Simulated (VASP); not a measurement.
## A slab model of MgSe (001), 3 units

How does MgSe (001), 3 units behave as a surface?

Program: VASP 6.6.1. Level of theory: PBE; plane waves and PAW (Mg, Se). Results are calculated unless marked as measured.

Report form: the programs' logs are mostly left out.

**1. Starting point**

The cell holds 6 atoms: 3 Mg and 3 Se. Its edges and angles: a = 3.861 Å, b = 3.861 Å, c = 23.460 Å, α = 90.0°, β = 90.0°, γ = 90.0°. It derives from MgSe (rocksalt MgSe). Vacuum lies along c.

As a file:

```cif
data_structure
_symmetry_space_group_name_H-M 'P 1'
_symmetry_Int_Tables_number 1
_cell_length_a 3.8608
_cell_length_b 3.8608
_cell_length_c 23.4600
_cell_angle_alpha 90.000
_cell_angle_beta 90.000
_cell_angle_gamma 90.000
_cell_volume 349.69
loop_
_atom_site_label
_atom_site_type_symbol
_atom_site_fract_x
_atom_site_fract_y
_atom_site_fract_z
_atom_site_occupancy
Mg1 Mg 0.50000 0.50000 0.38363 1
Mg2 Mg 0.00000 0.00000 0.50000 1
Mg3 Mg 0.50000 0.50000 0.61637 1
Se4 Se 0.00000 0.00000 0.38363 1
Se5 Se 0.50000 0.50000 0.50000 1
Se6 Se 0.00000 0.00000 0.61637 1
```

**2. Surface relaxation**

All atoms relax at the fixed cell.

File INCAR:

```
SYSTEM = MgSe
PREC = Normal
ENCUT = 300
EDIFF = 1E-05
NELM = 120
ISMEAR = 0
SIGMA = 0.05
LREAL = .FALSE.
ALGO = Fast
GGA = PE
NBANDS = 18
LORBIT = 11
LWAVE = .FALSE.
LCHARG = .FALSE.
KPAR = 2
IBRION = 2
NSW = 40
ISIF = 2
EDIFFG = -0.03
POTIM = 0.4
MAXMIX = 40
IDIPOL = 3
LDIPOL = .TRUE.
DIPOL = 0.5 0.5 0.5
```

File POSCAR:

```
MgSe
1.0
    3.8608030300      0.0000000000      0.0000000000
    0.0000000000      3.8608030300      0.0000000000
    0.0000000000      0.0000000000     23.4600000000
Mg Se
3 3
Direct
    0.5000000000      0.5000000000      0.3836317136
    0.0000000000      0.0000000000      0.5000000000
    0.5000000000      0.5000000000      0.6163682864
    0.0000000000      0.0000000000      0.3836317136
    0.5000000000      0.5000000000      0.5000000000
    0.0000000000      0.0000000000      0.6163682864
```

File KPOINTS:

```
Automatic mesh
0
Gamma
8 8 1
0 0 0
```

Potentials, in the order of the species: Mg and Se (PBE family, release 64).

Launch:

```
$ mpirun -np 2 vasp_std
```

Run time: 15 s. Hardware: 2 MPI ranks of Intel Xeon 6975P-C (Granite Rapids), shared host; peak memory 0.36 GiB; 28 s of CPU time.

The gap is read on the k-mesh alone, so it is an upper bound where the band edges lie off the mesh. The run keeps the 16 symmetry operations of its start, so it cannot find a distortion of lower symmetry.

Relaxation path:

```csv
step,energy less that of the first step (eV),largest force (eV/Å)
1,0.0000,0.5828
2,-0.0429,0.4567
3,-0.1135,0.1110
4,-0.1176,0.0150
```

The atoms that moved most (Å):

```csv
atom,dx,dy,dz,length
Se6,0.000,0.000,0.111,0.111
Se4,0.000,0.000,-0.111,0.111
Mg1,0.000,0.000,0.100,0.100
Mg3,0.000,0.000,-0.100,0.100
```

The relaxed structure:

```
Mg Se
1.0
     3.86080    0.00000    0.00000
     0.00000    3.86080    0.00000
     0.00000    0.00000   23.46000
Mg Se
3 3
Direct
  0.50000 0.50000 0.38791
  0.00000 0.00000 0.50000
  0.50000 0.50000 0.61209
  0.00000 0.00000 0.37890
  0.50000 0.50000 0.50000
  0.00000 0.00000 0.62110
```

This step gave:

* electronic cycles: 38
* electrons: 24
* free energy (TOTEN): -21.87 eV
* Fermi energy: -2.183 eV
* metallic: no
* dipole moment: 0, 0, 0 e·Å
* gap on the k-mesh: 1.853 eV
* least direct gap on the k-mesh: 2.288 eV

The run ended after 4 ionic steps, 0.118 eV below its first step, once the forces on the free atoms met EDIFFG = -0.03.

**3. Potential and states of the slab**

A static run writes the electrostatic potential without exchange and correlation (LVHAR), which is flat in the vacuum and gives the level to count from. The dipole correction cancels the field that unlike faces would set up across the vacuum.

File INCAR:

```
SYSTEM = MgSe
PREC = Normal
ENCUT = 300
EDIFF = 1E-06
NELM = 120
ISMEAR = 0
SIGMA = 0.05
LREAL = .FALSE.
ALGO = Fast
GGA = PE
NBANDS = 28
LORBIT = 11
LWAVE = .FALSE.
LCHARG = .TRUE.
IDIPOL = 3
LDIPOL = .TRUE.
DIPOL = 0.5 0.5 0.5
LVHAR = .TRUE.
LVACPOTAV = .TRUE.
LELF = .TRUE.
NEDOS = 1500
```

File POSCAR:

```
MgSe
1.0
    3.8608030300      0.0000000000      0.0000000000
    0.0000000000      3.8608030300      0.0000000000
    0.0000000000      0.0000000000     23.4600000000
Mg Se
3 3
Direct
    0.5000000000      0.5000000000      0.3879121663
    0.0000000000      0.0000000000      0.5000000000
    0.5000000000      0.5000000000      0.6120878337
    0.0000000000      0.0000000000      0.3789018208
    0.5000000000      0.5000000000      0.5000000000
    0.0000000000      0.0000000000      0.6210981792
```

KPOINTS is that of step 2.

File KPOINTS_OPT:

```
Line mode
14
Line-mode
Reciprocal
  0.50000000   0.50000000   0.00000000 M
  0.00000000   0.00000000   0.00000000 GAMMA

  0.00000000   0.00000000   0.00000000 GAMMA
  0.00000000   0.50000000   0.00000000 X

  0.00000000   0.50000000   0.00000000 X
  0.50000000   0.50000000   0.00000000 M
```

Launch:

```
$ mpirun -np 2 vasp_std
```

It took 25 s on 2 MPI ranks; peak memory 0.33 GiB.

Numbers from this step:

```yaml
electronic_cycles: 21
fermi_energy: -2.230 eV
least_gap_on_mesh_and_path: 1.850 eV
least_direct_gap_on_mesh_and_path: 2.288 eV
vacuum_levels: 2.947, 2.947 eV
ionisation_potentials_of_the_upper_and_lower_face: 5.398, 5.398 eV
electron_affinities_of_the_upper_and_lower_face: 3.548, 3.548 eV
```

The electronic bands at the labelled points (eV, zero at the valence-band top; v1 is the highest filled band, c1 the lowest empty one):

```csv
point,v4,v3,v2,v1,c1,c2,c3,c4
M,-2.04,-2.04,-1.16,-0.60,1.85,2.77,3.30,4.83
0.54 of the way,-1.73,-1.12,-0.48,-0.32,4.26,4.58,4.96,5.54
Γ,-0.50,-0.50,-0.06,-0.06,2.23,2.94,3.27,4.52
0.46 of the way,-0.81,-0.32,-0.29,-0.01,3.59,3.70,4.03,5.27
X,-0.56,-0.36,-0.07,-0.05,3.97,4.51,4.93,5.33
0.46 of the way,-1.54,-1.47,-0.99,-0.40,3.61,3.70,4.19,4.95
M,-2.04,-2.04,-1.16,-0.60,1.85,2.77,3.30,4.83
```

Of the projections kept (Mg, Se), the largest for each band there; the rest of the weight can lie on other orbitals:

```csv
point,v4,v3,v2,v1,c1,c2,c3,c4
M,Se 0.92,Se 0.92,Se 0.83,Se 0.96,Mg 0.81,Mg 0.66,Se 0.52,Se 0.70
Γ,Se 0.94,Se 0.94,Se 0.96,Se 0.96,Mg 0.54,Mg 0.60,Se 0.62,Se 0.65
X,Se 0.97,Se 0.98,Se 0.97,Se 0.97,Se 0.57,Se 0.71,Se 0.63,Se 0.54
M,Se 0.92,Se 0.92,Se 0.83,Se 0.96,Mg 0.81,Mg 0.66,Se 0.52,Se 0.70
```

The density of states has structure finer than the step of the table below, so its rows give means over 1 eV, whole bins alone (the curve runs from -12.0 to 9.84 eV). Peaks (eV: height): total -11.2: 12.2, 5.1: 11.9, 6.9: 12.3, 8.3: 14.2; Mg s 3.5: 0.901, 3.7: 0.686, 4.3: 0.759, 5.1: 0.763; Mg p 5.5: 0.613, 6.9: 0.758, 7.6: 0.898, 8.3: 0.952; Se s -11.9: 2.60, -11.8: 2.84, -11.6: 2.58, -11.2: 8.55; Se p -1.9: 3.16, -0.7: 5.03, -0.4: 5.08, 0.0: 3.04.

Density of states against energy, zero at the valence-band top; means over each step; values in states/eV/cell:

```csv
energy (eV),total,Mg s,Mg p,Se s,Se p,Se d
-11,3.79,0.00987,0.0149,2.67,0.00350,3.8e-4
-10,0,0,0,0,0,0
-9,0,0,0,0,0,0
-8,0,0,0,0,0,0
-7,0,0,0,0,0,0
-6,0,0,0,0,0,0
-5,0,0,0,0,0,0
-4,2.71,0.158,0.0352,0.0361,0.839,0.00282
-3,2.51,0.112,0.0461,0.0453,0.822,0.00359
-2,4.30,0.0876,0.105,0.0374,1.68,0.00954
-1,5.53,0.0387,0.100,0.0302,2.53,0.0113
0,2.92,0.00304,0.0304,0.00311,1.53,0.00219
1,0,0,0,0,0,0
2,0.185,0.0453,0.00186,0.00737,0.00348,0.00776
3,1.10,0.195,0.0298,0.0428,0.0837,0.0427
4,3.57,0.355,0.148,0.145,0.273,0.127
5,4.34,0.254,0.177,0.130,0.302,0.212
6,4.53,0.104,0.208,0.0776,0.264,0.226
7,6.41,0.0904,0.339,0.0538,0.359,0.360
8,7.61,0.0687,0.405,0.0677,0.542,0.437
9,3.46,0.0568,0.150,0.0171,0.372,0.173
```

Zero at the Fermi level. Table of planar average of the electrostatic potential by height:

```csv
height (Å),planar average of the electrostatic potential (eV)
0.0,5.18
0.5,5.18
1.0,5.18
1.5,5.18
2.0,5.18
2.5,5.18
3.0,5.18
3.5,5.18
4.0,5.18
4.5,5.18
5.0,5.18
5.5,5.17
6.0,5.16
6.5,5.11
7.0,4.93
7.5,4.21
8.0,1.47
8.5,-6.57
9.0,-9.57
9.5,-5.24
10.0,1.57
10.5,2.58
11.0,-2.04
11.5,-9.28
12.0,-8.98
12.5,-1.34
13.0,2.69
13.5,1.31
14.0,-5.90
14.5,-9.53
15.0,-6.04
15.5,1.89
16.0,4.31
16.5,4.96
17.0,5.12
17.5,5.16
18.0,5.17
18.5,5.18
19.0,5.18
19.5,5.18
20.0,5.18
20.5,5.18
21.0,5.18
21.5,5.18
22.0,5.18
22.5,5.18
23.0,5.18
```

Density of states in the PAW spheres, an atom over height of the layer and energy from the Fermi level.

Ten even steps from '0' (0.00 states/eV) to '9' (1.58 states/eV), each cell a mean:
```
00000
00000
50105
90309
40104
40204
30203
30103
10001
00000
20202
10301
00100
00000
00000
00000
00000
00000
00000
00000
00000
00000
```
Columns: height of the layer (Å) from 8.9 to 14.6 (not evenly spaced); rows upwards: energy from the Fermi level (eV) from -7.9 to 0.5.

ELF in the ca plane at fractional y = 0.000, with atoms of Mg and Se within 0.2 Å of it. It is the smooth field of the valence electrons, not physical close to the nuclei.

Ten even steps from '0' (0.00) to '9' (0.87), each cell a mean:
```
00000000000000424689987899840000379997799974
00000000000003013579999998520000257999999853
00000000000000001357899874211111114789987632
00000000000000000123455431001111001345543210
00000000000000000000111110000111000011111000
00000000000000000012333321001111000133332100
00000000000000001246788753101111012578876421
00000000000000012478999987411000136899999753
00000000000000213689988999730000378998899864
00000000000000624689975899851000489985699974
```
Columns run along c (16.0 Å, from fractional 0.04 to 0.72 of the cell), rows up along a (3.9 Å). Atoms in or near the plane, at fractional coordinates: Mg at (0.50, 0.00), Se at (0.38, 0.00), Se at (0.62, 0.00).

Electrostatic potential energy in the ca plane at fractional y = 0.000, with atoms of Mg and Se within 0.2 Å of it. With pseudopotentials it is smooth inside the atoms' cores, unlike the true potential.

Ten even steps from '0' (-45 eV) to '9' (3 eV), each cell a mean:
```
99999999999999999997111058875335788501017999
99999999999999999998511489986556899841158999
99999999999999999999988899998888999988899999
99999999999999999999999999999999999999999999
99999999999999999999999999999999999999999999
99999999999999999999999999999999999999999999
99999999999999999999999999999889999999999999
99999999999999999999855789987777899875589999
99999999999999999998200179975445799610038999
99999999999999999996024048874334788404206999
```
Columns run along c (16.0 Å, from fractional 0.04 to 0.72 of the cell; values clipped at the 3rd and 97th percentile), rows up along a (3.9 Å). Atoms in or near the plane, at fractional coordinates: Mg at (0.50, 0.00), Se at (0.38, 0.00), Se at (0.62, 0.00).

Valence density in the ca plane at fractional y = 0.000, with atoms of Mg and Se within 0.2 Å of it. It is the smooth field of the valence electrons, not physical close to the nuclei.

Ten even steps from '0' (-0.02 e/Å³) to '9' (0.80 e/Å³), each cell a mean:
```
00000000000000000026954984210000124894596200
00000000000000000014899852110000112589974100
00000000000000000012355421101111011245532100
00000000000000000001122110001111000112211000
00000000000000000000111100001111000011100000
00000000000000000000111110001111000111110000
00000000000000000001233211001111001123321000
00000000000000000013588632110000112468852100
00000000000000000025998973110000113798995200
00000000000000000127920884210000124980296200
```
Columns run along c (16.0 Å, from fractional 0.04 to 0.72 of the cell), rows up along a (3.9 Å). Atoms in or near the plane, at fractional coordinates: Mg at (0.50, 0.00), Se at (0.38, 0.00), Se at (0.62, 0.00).

The map of layer states is cut here 0.5 eV above the Fermi level, so it leaves out the states above that.

The vacuum level lies 5.40 eV above the highest filled level at the upper face; both faces agree, as the slab has next to no dipole.

The program found no field-free point at its default tolerance, but its printed level agrees with the flat part of the planar average.

**4. The slab in a field, field -0.1**

A field across the slab, with the atoms held, gives the electronic response: the dipole changes linearly with the field, and the energy has a linear term from the slab's own dipole and a quadratic one from its polarisability.

File INCAR:

```
SYSTEM = MgSe
PREC = Normal
ENCUT = 300
EDIFF = 1E-06
NELM = 120
ISMEAR = 0
SIGMA = 0.05
LREAL = .FALSE.
ALGO = Fast
GGA = PE
NBANDS = 18
LORBIT = 11
LWAVE = .FALSE.
LCHARG = .FALSE.
KPAR = 2
IDIPOL = 3
LDIPOL = .TRUE.
DIPOL = 0.5 0.5 0.5
EFIELD = -0.1
LVHAR = .TRUE.
```

POSCAR is that of step 3.

KPOINTS is that of step 3.

Launch:

```
$ mpirun -np 2 vasp_std
```

It took 9.2 s on 2 MPI ranks; peak memory 0.34 GiB; 17 s of CPU time.

This step gave:

* electronic cycles: 23
* Fermi energy: -2.178 eV
* dipole moment: 0, 0, -0.06265 e·Å
* gap on the k-mesh: 1.846 eV
* least direct gap on the k-mesh: 2.283 eV

Zero at the Fermi level. Table of planar average of the electrostatic potential by height:

height (Å), planar average of the electrostatic potential (eV) and a bar from the least value:
```
      0.0       5.13 #############################
      0.5       4.38 ###########################
      1.0       4.43 ###########################
      1.5       4.48 ###########################
      2.0       4.53 ###########################
      2.5       4.58 ############################
      3.0       4.63 ############################
      3.5       4.68 ############################
      4.0       4.73 ############################
      4.5       4.78 ############################
      5.0       4.83 ############################
      5.5       4.88 ############################
      6.0       4.92 ############################
      6.5       4.92 ############################
      7.0       4.77 ############################
      7.5       4.09 ###########################
      8.0       1.36 #####################
      8.5      -6.67 ######
      9.0      -9.66 
      9.5      -5.33 ########
     10.0       1.49 ######################
     10.5       2.51 ########################
     11.0      -2.10 ###############
     11.5      -9.34 #
     12.0      -9.03 #
     12.5      -1.38 ################
     13.0       2.66 ########################
     13.5       1.28 #####################
     14.0      -5.92 #######
     14.5      -9.54 
     15.0      -6.06 #######
     15.5       1.89 ######################
     16.0       4.33 ###########################
     16.5       5.01 ############################
     17.0       5.22 #############################
     17.5       5.31 #############################
     18.0       5.37 #############################
     18.5       5.42 #############################
     19.0       5.47 #############################
     19.5       5.52 #############################
     20.0       5.57 #############################
     20.5       5.62 ##############################
     21.0       5.67 ##############################
     21.5       5.72 ##############################
     22.0       5.77 ##############################
     22.5       5.82 ##############################
     23.0       5.87 ##############################
```

VASP counts the dipole in electrons times Å, so a positive number points the physical dipole along −c. A positive EFIELD is likewise a physical field along −c.

Energy at zero smearing: -21.86828 eV.

**5. The slab in a field, field 0.1**

INCAR, as its differences from that of step 4:

```diff
@@ -18,3 +18,3 @@
 DIPOL = 0.5 0.5 0.5
-EFIELD = -0.1
+EFIELD = 0.1
 LVHAR = .TRUE.
```

POSCAR is that of step 4.

KPOINTS is that of step 4.

Launch:

```
$ mpirun -np 2 vasp_std
```

It took 10 s on 2 MPI ranks; peak memory 0.33 GiB.

This step gave:

```yaml
fermi_energy: -2.182 eV
dipole_moment: 0, 0, 0.06264 e·Å
```

Zero at the Fermi level. Planar average of the electrostatic potential against height:

height (Å), planar average of the electrostatic potential (eV) and a bar from the least value:
```
      0.0       5.13 #############################
      0.5       5.87 ##############################
      1.0       5.82 ##############################
      1.5       5.77 ##############################
      2.0       5.72 ##############################
      2.5       5.67 ##############################
      3.0       5.62 ##############################
      3.5       5.57 #############################
      4.0       5.52 #############################
      4.5       5.47 #############################
      5.0       5.42 #############################
      5.5       5.37 #############################
      6.0       5.31 #############################
      6.5       5.21 #############################
      7.0       4.99 ############################
      7.5       4.23 ###########################
      8.0       1.47 #####################
      8.5      -6.58 ######
      9.0      -9.58 
      9.5      -5.26 ########
     10.0       1.55 ######################
     10.5       2.55 ########################
     11.0      -2.08 ###############
     11.5      -9.33 #
     12.0      -9.03 #
     12.5      -1.39 ################
     13.0       2.62 ########################
     13.5       1.23 #####################
     14.0      -5.98 #######
     14.5      -9.61 
     15.0      -6.14 #######
     15.5       1.79 ######################
     16.0       4.19 ###########################
     16.5       4.80 ############################
     17.0       4.92 ############################
     17.5       4.92 ############################
     18.0       4.88 ############################
     18.5       4.83 ############################
     19.0       4.78 ############################
     19.5       4.73 ############################
     20.0       4.68 ############################
     20.5       4.63 ############################
     21.0       4.58 ############################
     21.5       4.53 ###########################
     22.0       4.48 ###########################
     22.5       4.43 ###########################
     23.0       4.39 ###########################
```

Energy at zero smearing: -21.86828 eV.

**6. Putting the energies together**

This step: slab, PBE; plane waves and PAW (VASP 6.6.1).

No new run; the numbers come from the runs before.

Numbers from this step:

```
polarisability per area of the slab or monolayer : 0.6052 Å
ionisation potential at the upper face           : 5.398 eV
```

VASP counts both for electrons: a positive EFIELD is a field along -c, and a positive dipole, in electrons times A, points along -c. Field, by row:

```csv
EFIELD (eV/Å),dipole along z (e Å),energy change (eV)
-0.1,-0.06265,-0.003132
0,0,0
0.1,0.06264,-0.003132
```

The polarisability is the slope of the dipole against the field, as a volume for each unit of area.

**7. Outcome**

- ionisation potential of the clean slab: 5.40 eV
- polarisability per area of the slab or monolayer: 0.605 Å

The ionisation potential is 5.40 eV at both faces. The atom that ends on top (Se) moved outwards by 0.11 Å, counted from the mean of all atoms. Semilocal band edges put the ionisation potential too low and the gap too small. The cell in the plane was kept as given and was not relaxed here. The slab has a gap, so the level below the vacuum is counted from the highest filled level.

[Lines on the potential files, build, host, timing and source positions are cut from VASP's logs without a mark.]

[Logs are printed without paths, hosts, clocks, repeated set-up lines and the standing remarks that a program may print on its own settings, such as how far it seeks lower states.]

[Hosts, paths, dates, database ids (printed as entryN), source tags and the programs' standing remarks are cut or masked in the printed files.]

[Runs that stopped without an error message from VASP are left out.]

[In band tables of VASP the shares of atoms and orbitals are scaled to a sum of 1 inside the atoms' spheres.]
